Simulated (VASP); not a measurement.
Data:

```
K2S
1.0
    0.00000     3.66743     3.66743
    3.66743     0.00000     3.66743
    3.66743     3.66743     0.00000
K S
2 1
Direct
  0.25000   0.25000   0.25000
  0.75000   0.75000   0.75000
  0.00000   0.00000   0.00000
```

Computed with PBEsol GGA, VASP's PBE PAW potentials (set 64) (plane waves; VASP). Settings: 480 eV cut-off, 6×6×6 Γ-centred mesh, Gaussian smearing of 0.050 eV, potentials K_sv S.

Each row applies one change to this cell, which was relaxed at other settings and keeps the small stress of the first row; at a fixed cut-off the stress holds a Pulay part, so it need not integrate to ΔE exactly. The atoms keep their fractional coordinates in every row; symmetry fixes them there except under shear, so the shear row is a clamped-ion result, without internal relaxation. Stress is in GPa, positive when the cell is compressed; gaps are those on the k-mesh, and 0.00 means metallic.

```csv
change,ΔE (meV/atom),σxx,σyy,σzz,"largest shear component, with its sign (GPa)",gap (eV)
none,0.0,0.07,0.07,0.07,0.00,2.35
isotropic strain of -4.0 %,37.1,3.34,3.34,3.34,0.00,2.64
uniaxial strain of -0.5 % along z,0.2,0.13,0.13,0.25,0.00,2.36
shear strain γ_yz = +1.0 %,0.1,0.07,0.07,0.07,-0.12,2.34
biaxial strain of +2.0 % in the xz plane,3.1,-0.84,-0.36,-0.84,0.00,2.24
```

Failed runs are left out, and for metals the shear rows, which the mesh's noise covers.

The compound is K2S in the antifluorite structure.
